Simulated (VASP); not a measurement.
# 2 ML Fe on Mo(110), 3 substrate layers: magnetic orders, part 2 of 2

Aim: compare collinear orders of 2 ML Fe on Mo(110), 3 substrate layers.

VASP 6.6.1, plane waves and PAW; the level of theory is named at each step.

So far. Step 2 (Magnetic order, start order fm, signs ++): The largest moment at the end is 2.46 μB, and the moments of the cell sum to 2.30 μB.

## 3. Magnetic order, start order AFM 1, signs +-

This step: LDA, spin-polarised, from moments of both signs; plane waves and PAW (Mo, Fe) (VASP 6.6.1).

File INCAR:

```
SYSTEM = Fe2Mo3
PREC = Normal
ENCUT = 350
EDIFF = 1E-06
NELM = 150
ISMEAR = 1
SIGMA = 0.05
LREAL = .FALSE.
ALGO = Normal
GGA = CA
NBANDS = 33
ISPIN = 2
MAGMOM = 0 0 0 3 -3
LASPH = .TRUE.
LMAXMIX = 4
LORBIT = 11
LWAVE = .FALSE.
LCHARG = .TRUE.
KPAR = 2
AMIX = 0.2
BMIX = 1E-04
AMIX_MAG = 0.8
BMIX_MAG = 1E-04
```

File POSCAR:

```
Fe2Mo3
1.0
    1.5734150000     -2.2251450000      0.0000000000
    1.5734150000      2.2251450000      0.0000000000
    0.0000000000      0.0000000000     22.5169420000
Mo Fe
3 2
Direct
    0.0000000000      0.0000000000      0.3108770000
    0.5000000000      0.5000000000      0.4096980000
    0.0000000000      0.0000000000      0.5085190000
    0.5000000000      0.5000000000      0.6017020000
    0.0000000000      0.0000000000      0.6891230000
```

File KPOINTS:

```
Automatic mesh
0
Gamma
9 9 1
0 0 0
```

Potentials, in the order of the species: Mo and Fe (LDA family, release 64).

On the command line:

```sh
$ mpirun -np 2 vasp_std
```

What it wrote:

```text
[... set-up lines as in an earlier step ...]
 entering main loop
       N       E                     dE             d eps       ncg     rms          rms(c)
DAV:   1     0.167075574000E+03    0.16708E+03   -0.10415E+04  3300   0.676E+02
DAV:   2    -0.408902191664E+02   -0.20797E+03   -0.18359E+03  3495   0.194E+02
DAV:   3    -0.576866191994E+02   -0.16796E+02   -0.14846E+02  4422   0.639E+01
DAV:   4    -0.583582649814E+02   -0.67165E+00   -0.65637E+00  3734   0.148E+01
DAV:   5    -0.583736093708E+02   -0.15344E-01   -0.15328E-01  4288   0.214E+00    0.326E+01
DAV:   6    -0.587905477533E+03   -0.52953E+03   -0.38890E+03  6498   0.404E+02    0.227E+02
DAV:   7    -0.309635567713E+03    0.27827E+03   -0.19683E+02  4303   0.908E+01    0.115E+02
DAV:   8    -0.672926717904E+02    0.24234E+03   -0.17963E+03  6188   0.647E+01    0.605E+01
DAV:   9    -0.867456225739E+02   -0.19453E+02   -0.26921E+02  4023   0.763E+01    0.550E+01
DAV:  10    -0.591271911373E+02    0.27618E+02   -0.44310E+01  4565   0.447E+01    0.383E+01
DAV:  11    -0.594634146717E+02   -0.33622E+00   -0.28292E+01  4909   0.403E+01    0.234E+01
DAV:  12    -0.627108276688E+02   -0.32474E+01   -0.33374E+01  4798   0.348E+01    0.312E+01
DAV:  13    -0.605127129153E+02    0.21981E+01   -0.95112E+00  5094   0.251E+01    0.294E+01
DAV:  14    -0.562663573163E+02    0.42464E+01   -0.14534E+00  4958   0.176E+01    0.263E+01
DAV:  15    -0.582682619161E+02   -0.20019E+01   -0.60285E+00  5106   0.306E+01    0.284E+01
DAV:  16    -0.587854703129E+02   -0.51721E+00   -0.95656E-01  4862   0.647E+00    0.293E+01
DAV:  17    -0.572556321197E+02    0.15298E+01   -0.81928E-01  4795   0.671E+00    0.244E+01
DAV:  18    -0.570320534093E+02    0.22358E+00   -0.83189E-02  4493   0.260E+00    0.239E+01
DAV:  19    -0.540469216864E+02    0.29851E+01   -0.39749E+00  5405   0.126E+01    0.186E+01
DAV:  20    -0.540747088958E+02   -0.27787E-01   -0.11174E-01  3771   0.197E+00    0.181E+01
DAV:  21    -0.533303383386E+02    0.74437E+00   -0.23527E-01  4570   0.680E+00    0.148E+01
DAV:  22    -0.534368037000E+02   -0.10647E+00   -0.18935E-02  4298   0.939E-01    0.153E+01
DAV:  23    -0.535335345530E+02   -0.96731E-01   -0.91104E-03  5434   0.131E+00    0.158E+01
DAV:  24    -0.532572363538E+02    0.27630E+00   -0.29073E-02  4546   0.109E+00    0.146E+01
DAV:  25    -0.531159947444E+02    0.14124E+00   -0.10452E-02  5129   0.782E-01    0.141E+01
DAV:  26    -0.532323475767E+02   -0.11635E+00   -0.69431E-03  4965   0.650E-01    0.146E+01
DAV:  27    -0.533490713477E+02   -0.11672E+00   -0.24826E-02  4861   0.195E+00    0.149E+01
DAV:  28    -0.530651791368E+02    0.28389E+00   -0.41549E-02  4798   0.195E+00    0.139E+01
DAV:  29    -0.529662556370E+02    0.98923E-01   -0.11172E-02  4871   0.810E-01    0.135E+01
DAV:  30    -0.528023357794E+02    0.16392E+00   -0.21471E-02  4961   0.137E+00    0.129E+01
[...]
DAV:  66    -0.512792121090E+02   -0.29071E-03   -0.76339E-04  4061   0.377E-01    0.517E-01
DAV:  67    -0.512788353489E+02    0.37676E-03   -0.16526E-03  4910   0.497E-01    0.234E-01
DAV:  68    -0.512785977159E+02    0.23763E-03   -0.28040E-04  4140   0.101E-01    0.197E-01
DAV:  69    -0.512787036159E+02   -0.10590E-03   -0.41927E-04  3871   0.176E-01    0.114E-01
DAV:  70    -0.512788179636E+02   -0.11435E-03   -0.23787E-04  4356   0.168E-01    0.100E-01
DAV:  71    -0.512788089666E+02    0.89970E-05   -0.17962E-04  4054   0.160E-01    0.736E-02
DAV:  72    -0.512788013042E+02    0.76624E-05   -0.19032E-05  4173   0.310E-02    0.601E-02
DAV:  73    -0.512787838532E+02    0.17451E-04   -0.18814E-05  3952   0.337E-02    0.466E-02
DAV:  74    -0.512787801723E+02    0.36809E-05   -0.33774E-05  4361   0.706E-02    0.226E-02
DAV:  75    -0.512787803787E+02   -0.20637E-06   -0.12144E-05  4649   0.231E-02    0.244E-02
DAV:  76    -0.512787826515E+02   -0.22728E-05   -0.28787E-06  2616   0.163E-02    0.234E-02
DAV:  77    -0.512787818983E+02    0.75321E-06   -0.14771E-06  2297   0.141E-02
   1 F= -.51278782E+02 E0= -.51278894E+02  d E =0.336686E-03  mag=     5.0043
```

Elapsed: 3.1 min, on 2 MPI ranks of Intel Xeon Platinum 8259CL at 2.50GHz (Skylake/Cascade Lake), shared host; peak memory 0.43 GiB; 6.1 min of CPU time.

OUTCAR, selected parts (step 3):

```text
The static configuration has the point symmetry C_2v.

 Found     25 irreducible k-points:

   NELECT =      34.0000    total number of electrons

 E-fermi :   0.2593

 spin component 1
 k-point     1 :       0.0000    0.0000    0.0000
  band No.  band energies     occupation
    ...
     17      -1.0754      1.00000
     18      -0.9639      1.00000
     19      -0.7792      1.00000
     20      -0.6259      1.00000
     21      -0.0752      1.00000
     22       0.5925     -0.00000
     23       1.4401      0.00000
     24       1.5990      0.00000
     25       1.7153      0.00000
     26       1.8999      0.00000
    ...

 k-point     2 :       0.1111    0.0000    0.0000
  band No.  band energies     occupation
    ...
     18      -0.9703      1.00000
     19      -0.7717      1.00000
     20      -0.7172      1.00000
     21       0.1442      1.00266
     22       0.2534      0.60036
     23       1.1970     -0.00000
     24       1.4650      0.00000
     25       1.5107      0.00000
     26       1.8512      0.00000
     27       2.0042      0.00000
    ...

 k-point     3 :       0.2222   -0.0000    0.0000
  band No.  band energies     occupation
    ...
     16      -1.1851      1.00000
     17      -1.0380      1.00000
     18      -0.9890      1.00000
     19      -0.9232      1.00000
     20      -0.6836      1.00000
     21       0.3287     -0.03223
     22       0.7328     -0.00000
     23       1.3741      0.00000
     24       1.5179      0.00000
     25       1.8434      0.00000
    ...

 k-point     4 :       0.3333    0.0000    0.0000
  band No.  band energies     occupation
    ...
     16      -1.0154      1.00000
     17      -0.8800      1.00000
     18      -0.8201      1.00000
     19      -0.4684      1.00000
     20       0.0741      1.00000
     21       1.3300      0.00000
     22       1.5274      0.00000
     23       1.8179      0.00000
     24       1.8826      0.00000
     25       2.1858      0.00000
    ...

  Total      -11.6779156    -13.1558515     -9.3459306      0.0000000      0.0000000      0.0000000
  in kB     -118.6683510   -133.6868028    -94.9712436      0.0000000      0.0000000      0.0000000
  external PRESSURE =    -115.7754658 kB  Pullay stress =       0.0000000 kB

 POSITION                                       TOTAL-FORCE (eV/Angst)
 -----------------------------------------------------------------------------------
      0.00000      0.00000      7.00000        -0.000000      0.000000      1.194002
      1.57342      0.00000      9.22515         0.000000      0.000000     -0.591554
      0.00000      0.00000     11.45029        -0.000000      0.000000      0.484140
      1.57342      0.00000     13.54849        -0.000000      0.000000      0.406771
      0.00000      0.00000     15.51694        -0.000000      0.000000     -1.493359
 -----------------------------------------------------------------------------------
    total drift:                               -0.000000     -0.000000     -0.000698

  FREE ENERGIE OF THE ION-ELECTRON SYSTEM (eV)
  ---------------------------------------------------
  free  energy   TOTEN  =       -51.2787818983 eV

  energy  without entropy=      -51.2791185848  energy(sigma->0) =      -51.27889413

 total charge
# of ion       s       p       d       tot
------------------------------------------
    1        0.506   0.398   4.241   5.146
    2        0.521   0.555   4.311   5.387
    3        0.514   0.525   4.281   5.320
    4        0.434   0.421   6.168   7.023
    5        0.419   0.274   6.129   6.822
--------------------------------------------------
tot          2.395   2.173  25.130  29.697

 magnetization (x)
# of ion       s       p       d       tot
------------------------------------------
    1       -0.000  -0.003  -0.008  -0.011
    2       -0.002  -0.004  -0.020  -0.026
    3       -0.006  -0.020  -0.122  -0.148
    4       -0.001  -0.019   2.326   2.305
    5        0.003  -0.003   2.804   2.803
--------------------------------------------------
tot         -0.007  -0.049   4.980   4.924

[... 8 parts as in an earlier step ...]

[... 9 further parts left out ...]
```

Numbers from this step:

```
electronic cycles                                 : 77
free energy (TOTEN)                               : -51.2788 eV
energy at zero smearing                           : -51.2789 eV
Fermi energy                                      : 0.2593 eV
moment of the cell, from the last line of the log : 5.004 μB
```

Spin moment in the PAW sphere by atom:

```
atom  spin moment in the PAW sphere (μB)
 Mo1                               -0.01
 Mo2                               -0.03
 Mo3                               -0.15
 Fe4                                2.31
 Fe5                                2.80
```

Force by atom:

```
atom  x (eV/Å)  y (eV/Å)  z (eV/Å)  size
 Mo1      0.00      0.00      1.19  1.19
 Mo2      0.00      0.00     -0.59  0.59
 Mo3      0.00      0.00      0.48  0.48
 Fe4      0.00      0.00      0.41  0.41
 Fe5      0.00      0.00     -1.49  1.49
```

Spin density in the ca plane at fractional y = 0.000, with atoms of Mo and Fe within 0.2 Å of it.

Ten even steps from '0' (-0.1 e/Å³) to '9' (3.5 e/Å³), each cell a mean:
```
00000000000000000000000000000377300000000000
00000000000000000000000000000122100000000000
00000000000000000000000000000000000000000000
00000000000000000000000000000000000000000000
00000000000000000000000000000000000000000000
00000000000000000000000000000011000000000000
00000000000000000000000000000255200000000000
00000000000000000000000000000499400000000000
```
Columns run along c (16.0 Å, from fractional 0.20 to 0.91 of the cell), rows up along a (2.7 Å). Atoms in or near the plane, at fractional coordinates: Mo at (0.31, 0.00), Mo at (0.51, 0.00), Fe at (0.69, 0.00).

Valence density in the ca plane at fractional y = 0.000, with atoms of Mo and Fe within 0.2 Å of it. It is the smooth field of the valence electrons, not physical close to the nuclei.

Ten steps, logarithmic in the rise over the least value, from '0' (0.0 e/Å³) to '9' (6.9 e/Å³), each cell a mean:
```
00012456543333333455553322234799731000000000
00012455543333333445543322233577521000000000
00012344433333333344433333223344321000000000
00012333333333333333333333322333211000000000
00012334333333333334433333322333211000000000
00012345443333333345443332223455421000000000
00012455543333333455543322234688631000000000
00013566544333333456654322234799731000000000
```
Columns run along c (16.0 Å, from fractional 0.20 to 0.91 of the cell), rows up along a (2.7 Å). Atoms in or near the plane, at fractional coordinates: Mo at (0.31, 0.00), Mo at (0.51, 0.00), Fe at (0.69, 0.00).

The largest moment at the end is 2.80 μB, and the moments of the cell sum to 5.00 μB.

## 4. No spin polarisation

This step: LDA, no spin polarisation; plane waves and PAW (Mo, Fe) (VASP 6.6.1).

A run without spin shows what magnetism as such gains.

INCAR: that of step 3 with these lines changed.

```diff
@@ -10,10 +10,7 @@
 GGA = CA
-NBANDS = 33
-ISPIN = 2
-MAGMOM = 0 0 0 3 -3
+NBANDS = 23
 LASPH = .TRUE.
-LMAXMIX = 4
 LORBIT = 11
 LWAVE = .FALSE.
-LCHARG = .TRUE.
+LCHARG = .FALSE.
 KPAR = 2
```

POSCAR is that of step 3.

KPOINTS is that of step 3.

On the command line:

```sh
$ mpirun -np 2 vasp_std
```

What it wrote:

```text
[... set-up lines as in an earlier step ...]
 entering main loop
       N       E                     dE             d eps       ncg     rms          rms(c)
DAV:   1     0.192046051822E+03    0.19205E+03   -0.10813E+04  1150   0.967E+02
DAV:   2    -0.266032404750E+02   -0.21865E+03   -0.20274E+03  1213   0.280E+02
DAV:   3    -0.550273674566E+02   -0.28424E+02   -0.25992E+02  1958   0.912E+01
DAV:   4    -0.577240621281E+02   -0.26967E+01   -0.24887E+01  1726   0.282E+01
DAV:   5    -0.580355207321E+02   -0.31146E+00   -0.29100E+00  1935   0.755E+00    0.344E+01
DAV:   6    -0.602554390439E+03   -0.54452E+03   -0.52741E+03  2279   0.605E+02    0.282E+02
DAV:   7    -0.400090173623E+03    0.20246E+03   -0.31305E+02  1416   0.161E+02    0.131E+02
DAV:   8    -0.347431175930E+02    0.36535E+03   -0.21708E+03  2231   0.111E+02    0.488E+01
DAV:   9    -0.844606924035E+02   -0.49718E+02   -0.43841E+02  1771   0.124E+02    0.491E+01
DAV:  10    -0.807682479944E+02    0.36924E+01   -0.48851E+02  2061   0.108E+02    0.433E+01
[... 92 further cycles ...]
DAV: 103    -0.499916609788E+02    0.20472E-03   -0.13297E-04  1449   0.481E-02    0.260E-02
DAV: 104    -0.499917008888E+02   -0.39910E-04   -0.10349E-05  1559   0.193E-02    0.209E-02
DAV: 105    -0.499917083839E+02   -0.74951E-05   -0.94014E-07   890   0.749E-03    0.187E-02
DAV: 106    -0.499918563512E+02   -0.14797E-03   -0.63858E-05  1558   0.385E-02    0.446E-02
DAV: 107    -0.499918338262E+02    0.22525E-04   -0.16131E-05  1365   0.276E-02    0.261E-02
DAV: 108    -0.499918391804E+02   -0.53542E-05   -0.49530E-06   954   0.200E-02    0.633E-03
DAV: 109    -0.499918433892E+02   -0.42089E-05   -0.11267E-06   772   0.849E-03    0.811E-03
DAV: 110    -0.499918674252E+02   -0.24036E-04   -0.33200E-06   901   0.709E-03    0.645E-03
DAV: 111    -0.499918688950E+02   -0.14699E-05   -0.14919E-06   897   0.530E-03    0.711E-03
DAV: 112    -0.499918691141E+02   -0.21901E-06   -0.22225E-07   729   0.409E-03
   1 F= -.49991869E+02 E0= -.49991390E+02  d E =-.143682E-02
```

The job ended after 1.9 min (2 MPI ranks; peak memory 0.33 GiB; 3.6 min of CPU time).

From OUTCAR (step 4):

```text
The static configuration has the point symmetry C_2v.

 Found     25 irreducible k-points:

   k-points           NKPTS =     25   k-points in BZ     NKDIM =     25   number of bands    NBANDS=     23

   NELECT =      34.0000    total number of electrons

 E-fermi :   0.1022

 k-point     1 :       0.0000    0.0000    0.0000
  band No.  band energies     occupation
    ...
     15      -0.6660      2.00000
     16      -0.4050      2.00000
     17      -0.0402      2.00042
     18       0.0186      2.03949
     19       0.0626      1.97629
     20       0.2374     -0.00089
     21       0.4501     -0.00000
     22       0.6384     -0.00000
     23       1.3316      0.00000

 k-point     2 :       0.1111    0.0000    0.0000
  band No.  band energies     occupation
    ...
     15      -0.6691      2.00000
     16      -0.3059      2.00000
     17      -0.0973      2.00000
     18      -0.0280      2.00143
     19       0.0261      2.05321
     20       0.1357      0.10333
     21       0.2248     -0.00288
     22       0.4406     -0.00000
     23       1.2108      0.00000

  Total      -14.3806663    -16.1489864    -11.9280366      0.0000000      0.0000000      0.0000000
  in kB     -146.1330948   -164.1023661   -121.2100237      0.0000000      0.0000000      0.0000000
  external PRESSURE =    -143.8151615 kB  Pullay stress =       0.0000000 kB

 POSITION                                       TOTAL-FORCE (eV/Angst)
 -----------------------------------------------------------------------------------
      0.00000      0.00000      7.00000         0.000000      0.000000      1.183879
      1.57342      0.00000      9.22515        -0.000000      0.000000     -0.574664
      0.00000      0.00000     11.45029        -0.000000      0.000000      0.971245
      1.57342      0.00000     13.54849         0.000000      0.000000      0.683776
      0.00000      0.00000     15.51694        -0.000000      0.000000     -2.264235
 -----------------------------------------------------------------------------------
    total drift:                               -0.000000      0.000000     -0.003692

  FREE ENERGIE OF THE ION-ELECTRON SYSTEM (eV)
  ---------------------------------------------------
  free  energy   TOTEN  =       -49.9918691141 eV

  energy  without entropy=      -49.9904322968  energy(sigma->0) =      -49.99139017

 total charge
# of ion       s       p       d       tot
------------------------------------------
    1        0.506   0.395   4.249   5.149
    2        0.520   0.553   4.315   5.388
    3        0.512   0.518   4.275   5.304
    4        0.422   0.409   6.197   7.028
    5        0.398   0.259   6.171   6.828
--------------------------------------------------
tot          2.358   2.134  25.206  29.698

[... 7 parts as in an earlier step ...]

[... 5 further parts left out ...]
```

This run has no spin polarisation, although Fe can carry a moment.

This step gave:

```yaml
electronic_cycles: 112
free_energy_toten: -49.99 eV
energy_at_zero_smearing: -49.99 eV
fermi_energy: 0.1022 eV
```

Force by atom:

| atom | x (eV/Å) | y (eV/Å) | z (eV/Å) | size |
| --- | --- | --- | --- | --- |
| Mo1 | 0.00 | 0.00 | 1.18 | 1.18 |
| Mo2 | 0.00 | 0.00 | -0.57 | 0.57 |
| Mo3 | 0.00 | 0.00 | 0.97 | 0.97 |
| Fe4 | 0.00 | 0.00 | 0.68 | 0.68 |
| Fe5 | 0.00 | 0.00 | -2.26 | 2.26 |

Energy at zero smearing: -49.99139 eV.

## 5. Summary

This step: collinear magnetic orders, LDA; plane waves and PAW (VASP 6.6.1).

No new run; the numbers come from the runs before.

This step gave:

```
mean moment in the lowest run : 2.554 μB
```

Orders, by row:

```
order  signs  energy above the lowest (meV/magnetic atom)  total moment (μB)  mean moment on carriers (μB)  gap on the mesh (eV)  signs at the end, of the atoms given a moment
   fm     ++                                        399.3              2.298                         1.318                     0                                             +-
afm 1     +-                                            0              5.004                         2.554                     0                                             ++
   nm                                               643.8                  0                             0                     0                                              -
```

## 6. Results

- mean moment in the lowest run: 2.55 μB

What this shows: The lowest run started as afm 1 and holds 2.55 μB on average over the atoms that were given a moment; the next state, from fm, lies 399.3 meV a magnetic atom higher. The runs hold very different moments, so the differences mix spin states with orders. It ends with the signs ++ and a net moment of 5.00 μB a cell: all moments parallel. The starts fm and afm 1 ended with other signs than typed, or lost moments. On this k mesh the moments and energy differences of a metal are not converged, and no denser mesh was tried, so the order found is tentative. Only these collinear orders were tried, and their comparison leaves spin-orbit coupling out.

[Lines on the potential files, build, host, timing and source positions are cut from VASP's logs without a mark.]

[Logs are printed without paths, hosts, clocks, repeated set-up lines and the standing remarks that a program may print on its own settings, such as how far it seeks lower states.]

[Hosts, paths, dates, database ids (printed as entryN), source tags and the programs' standing remarks are cut or masked in the printed files.]

[Runs that stopped without an error message from VASP are left out.]

[In band tables of VASP the shares of atoms and orbitals are scaled to a sum of 1 inside the atoms' spheres.]
